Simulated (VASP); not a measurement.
# FeSb (Cmcm) in VASP: single point with PBEsol+U

Aim: the single point of FeSb with PBEsol+U.

Everything below comes from runs of VASP 6.6.1. Logs are shortened: lines on timing, memory, paths and dates and some standing lists are left out, and cuts for length are marked.

## 1. The cell of the first run

The structure is orthorhombic, space group Cmcm (No. 63). The conventional cell has a = 4.468 Å, b = 7.155 Å, c = 5.560 Å, α = 90.00°, β = 90.00°, γ = 90.00°. Fe (site symmetry 2/m) has 6 Sb at 2.77 to 2.88 Å and 2 Fe at 2.78 Å within 3.7 Å. Within 3.8 Å of Sb (site symmetry m2m) lie 6 Fe at 2.77 to 2.88 Å and 6 Sb at 3.64 to 3.77 Å.

## 2. Single point, PBEsol+U, collinear spin, antiferromagnetic start

Input file INCAR:

```
PREC = Accurate
ENCUT = 520
EDIFF = 1E-6
ISMEAR = -1
SIGMA = 0.08
LREAL = False
LASPH = True
NELM = 150
ALGO = Normal
ISIF = 2
LWAVE = False
LCHARG = False
ISPIN = 2
MAGMOM = 2.8 -2.8 2.8 -2.8 0 0 0 0
LORBIT = 11
LMAXMIX = 4
LDAU = True
LDAUTYPE = 2
LDAUL = 2 -1
LDAUU = 3.15 0
LDAUJ = 0 0
LDAUPRINT = 1
GGA = PS
NBANDS = 40
KPAR = 4
```

Input file KPOINTS:

```
Automatic mesh
0
Gamma
  10 6 6
```

Input file POSCAR:

```
FeSb
1.0
    4.2149840080     -0.1460635110      0.0000000000
   -1.9810530660     -3.7232853080      5.5600258160
   -1.9810530660     -3.7232853080     -5.5600258160
Fe Sb
4 4
Direct
    0.0000000000      0.5000000000      0.5000000000
    0.0000000000      0.0000000000      0.0000000000
    0.0000000000      0.7500000000      0.2500000000
    0.0000000000      0.2500000000      0.7500000000
    0.6643526560      0.2928236720      0.0428236710
    0.6643526560      0.7928236720      0.5428236720
    0.3356473440      0.7071763280      0.9571763290
    0.3356473440      0.2071763280      0.4571763280
```

Potentials or basis: VASP PAW PBE potentials, release 64 (Fe, Sb).

The run is started by

```
cat potpaw_PBE.64/Fe/POTCAR potpaw_PBE.64/Sb/POTCAR > POTCAR
mpirun -np 4 vasp_std > vasp.out
```

OUTCAR:

```text
PREC = Accurate
   ENCUT = 520
   EDIFF = 1E-6
   ISMEAR = -1
   LREAL = False
   LASPH = True
   NELM = 150
   ISIF = 2
   ISPIN = 2
   LORBIT = 11
   GGA = PS

 ion  position               nearest neighbor table
   1  0.000  0.500  0.500-   6 2.77   8 2.77   3 2.78   4 2.78   6 2.88   8 2.88   5 2.88   7 2.88

   2  0.000  0.000  0.000-   5 2.77   7 2.77   3 2.78   4 2.78   6 2.88   8 2.88   5 2.88   7 2.88

   3  0.000  0.750  0.250-   7 2.77   6 2.77   1 2.78   2 2.78   7 2.88   8 2.88   6 2.88   5 2.88

   4  0.000  0.250  0.750-   5 2.77   8 2.77   1 2.78   2 2.78   5 2.88   6 2.88   8 2.88   7 2.88

   5  0.664  0.293  0.043-   4 2.77   2 2.77   4 2.88   3 2.88   2 2.88   1 2.88   7 3.64   8 3.64
                             7 3.77   8 3.77   7 3.77   8 3.77
   6  0.664  0.793  0.543-   1 2.77   3 2.77   2 2.88   4 2.88   1 2.88   3 2.88   8 3.64   7 3.64
                             7 3.77   8 3.77   8 3.77   7 3.77
   7  0.336  0.707  0.957-   3 2.77   2 2.77   3 2.88   4 2.88   2 2.88   1 2.88   5 3.64   6 3.64
                             5 3.77   6 3.77   5 3.77   6 3.77
   8  0.336  0.207  0.457-   1 2.77   4 2.77   3 2.88   2 2.88   1 2.88   4 2.88   6 3.64   5 3.64
                             5 3.77   6 3.77   6 3.77   5 3.77

  LATTYP: Found a base centered monoclinic cell.
 ALAT       =     8.4350280936
 B/A-ratio  =     1.3183182686
 C/A-ratio  =     0.5000000000
 COS(beta)  =    -0.4388645902

  Lattice vectors:

 A1 = (  -1.9810530660,  -3.7232853080,   5.5600258160)
 A2 = (  -1.9810530660,  -3.7232853080,  -5.5600258160)
 A3 = (   4.2149840080,  -0.1460635110,   0.0000000000)

Analysis of symmetry for initial positions (statically):
=====================================================================
 Subroutine PRICEL returns following result:

  LATTYP: Found a base centered orthorhombic cell.
 ALAT       =     4.4679198445
 B/A-ratio  =     1.6013126145
 C/A-ratio  =     1.2444327583
[... 12 lines left out ...]
 Subroutine GETGRP returns: Found  4 space group operations
 (whereof  2 operations were pure point group operations)
 out of a pool of  4 trial point group operations.

The static configuration has the point symmetry S_2 .
 The point group associated with its full space group is C_2h.

Analysis of symmetry for dynamics (positions and initial velocities):
=====================================================================
 Subroutine PRICEL returns following result:

  LATTYP: Found a base centered orthorhombic cell.
 ALAT       =     4.4679198445
[... 323 lines left out ...]
  o =  0.9395  v =  0.0000  0.0000  0.0000  0.0000  0.0000  0.6486  0.2258 -0.0446 -0.6535 -0.3152      0.0000  0.0000  0.0000  0.0000  0.0000  0.0000  0.0000  0.0000  0.0000  0.0000

 number of electron      52.0000007 magnetization      -0.0000000

 Free energy of the ion-electron system (eV)
  ---------------------------------------------------
  ext. energy  EPLUGINS =         0.00000000
  ---------------------------------------------------
  free energy    TOTEN  =       -42.99444768 eV

  energy without entropy =      -42.90990614  energy(sigma->0) =      -42.95217691

 E-fermi :   6.1377     XC(G=0): -10.4449

 val. band max:        6.1325381584   @ k =   0.4000   0.3333   0.1667
 cond. band min:       6.1456323040   @ k =   0.4000   0.5000   0.5000
 fundamental gap:      0.0130941455
 Fermi energy:         6.1376945529

 spin component 1

 k-point     1 :       0.0000    0.0000    0.0000
  band No.  band energies     occupation
      1      -5.2041      1.00000
      2      -3.1271      1.00000
      3      -3.1119      1.00000
      4      -2.0908      1.00000
      5       0.6617      1.00000
      6       0.6840      1.00000
[... 1961 lines left out ...]
     37      10.2112      0.00000
     38      10.7286      0.00000

 [... further k-points ...]

 [bands above 38 left out]

------------------------ aborting loop because EDIFF is reached ----------------------------------------

  FORCE on cell =-STRESS in cart. coord.  units (eV):
  Direction    XX          YY          ZZ          XY          YZ          ZX
  --------------------------------------------------------------------------------------
  -------------------------------------------------------------------------------------
  Total       -7.0017971     -7.4489718     -7.8149011      1.1137584      0.0000000      0.0000000
  in kB      -63.1184647    -67.1495699    -70.4482796     10.0400967      0.0000000      0.0000000
  external PRESSURE =     -66.9054381 kB  Pullay stress =       0.0000000 kB

 VOLUME and BASIS-vectors are now :
 -----------------------------------------------------------------------------
  energy-cutoff  :      520.00
  volume of cell :      177.73
      direct lattice vectors                 reciprocal lattice vectors
     4.214984008 -0.146063511  0.000000000     0.232953608 -0.123947917  0.000000000
    -1.981053066 -3.723285308  5.560025816    -0.004569355 -0.131858782  0.089927640
    -1.981053066 -3.723285308 -5.560025816    -0.004569355 -0.131858782 -0.089927640

 POSITION                                       TOTAL-FORCE (eV/Angst)
 -----------------------------------------------------------------------------------
     -1.98105     -3.72329      0.00000        -0.028294     -0.015118      0.079992
      0.00000      0.00000      0.00000        -0.028294     -0.015118      0.079992
     -1.98105     -3.72329      2.78001        -0.028294     -0.015118     -0.079992
     -1.98105     -3.72329     -2.78001        -0.028294     -0.015118     -0.079992
      2.13530     -1.34675      1.39001        -0.043492     -0.052742      0.000000
      0.15425     -5.07003      1.39001        -0.043492     -0.052742      0.000000
     -1.88242     -6.24589     -1.39001         0.100081      0.082979      0.000000
      0.09863     -2.52260     -1.39001         0.100081      0.082979      0.000000
 -----------------------------------------------------------------------------------
    total drift:                               -0.000034      0.000003      0.000000

  FREE ENERGIE OF THE ION-ELECTRON SYSTEM (eV)
  ---------------------------------------------------
  free  energy   TOTEN  =       -42.9944476774 eV

  energy  without entropy=      -42.9099061410  energy(sigma->0) =      -42.95217691

 total charge

# of ion       s       p       d       tot
------------------------------------------
    1        0.363   0.343   6.136   6.842
    2        0.363   0.343   6.136   6.842
    3        0.363   0.343   6.136   6.842
    4        0.363   0.343   6.136   6.842
    5        1.160   1.215   0.035   2.410
    6        1.160   1.215   0.035   2.410
    7        1.160   1.214   0.035   2.410
    8        1.160   1.214   0.035   2.410
--------------------------------------------------
tot          6.093   6.231  24.685  37.009

 magnetization (x)

# of ion       s       p       d       tot
------------------------------------------
    1        0.031   0.020   3.124   3.175
    2       -0.031  -0.020  -3.124  -3.175
    3        0.031   0.020   3.124   3.175
    4       -0.031  -0.020  -3.124  -3.175
    5       -0.005   0.056  -0.001   0.050
    6        0.005  -0.056   0.001  -0.050
    7        0.000   0.000   0.000   0.000
    8        0.000   0.000   0.000   0.000
--------------------------------------------------
tot          0.000   0.000   0.000   0.000
```

It took 14 min on 4 MPI ranks of Intel Xeon 6975P-C (Granite Rapids), shared host; peak memory 1.2 GiB.

What came out:

| Quantity | Value |
| --- | --- |
| Free energy | -42.9944 eV |
| Pressure | -6.7 GPa |
| Largest force | 0.130 eV/Å |
| Band gap on the k mesh | zero (filled and empty bands overlap) |
| Net moment | 0.00 μB per cell |
| Site moments | Fe +3.17, -3.17 (each value once); Sb +0.05, -0.05, +0.00 (each value once) μB |
| Valence electrons inside the program's atomic spheres | Fe 6.84; Sb 2.41 |

Forces on the atoms (eV/Å):
```
Fe  -0.028 -0.015  0.080
Fe  -0.028 -0.015  0.080
Fe  -0.028 -0.015 -0.080
Fe  -0.028 -0.015 -0.080
Sb  -0.043 -0.053  0.000
Sb  -0.043 -0.053  0.000
Sb   0.100  0.083  0.000
Sb   0.100  0.083  0.000
```

Stress tensor (GPa, compression positive):
```
-6.31  1.00  0.00
 1.00 -6.71  0.00
 0.00  0.00 -7.04
```

Eigenvalues of the final occupation matrices:
| site | spin | trace | eigenvalues |
| --- | --- | --- | --- |
| site 1 d | 1 | 4.64 | 0.91 0.92 0.93 0.94 0.94 |
| site 1 d | 2 | 1.51 | 0.04 0.05 0.18 0.46 0.78 |
| site 2 d | 1 | 1.51 | 0.04 0.05 0.18 0.46 0.78 |
| site 2 d | 2 | 4.64 | 0.91 0.92 0.93 0.94 0.94 |
| site 3 d | 1 | 4.64 | 0.91 0.92 0.93 0.94 0.94 |
| site 3 d | 2 | 1.51 | 0.04 0.05 0.18 0.46 0.78 |
| site 4 d | 1 | 1.51 | 0.04 0.05 0.18 0.46 0.78 |
| site 4 d | 2 | 4.64 | 0.91 0.92 0.93 0.94 0.94 |

Caveat: the PAW data sets were made with another functional, which shifts forces and pressure a little; spin-orbit coupling is left out, which moves the levels of the heavy elements; the U is typed as a test and isn't derived for this compound. The state reached can hang on the start; a lower one may exist.
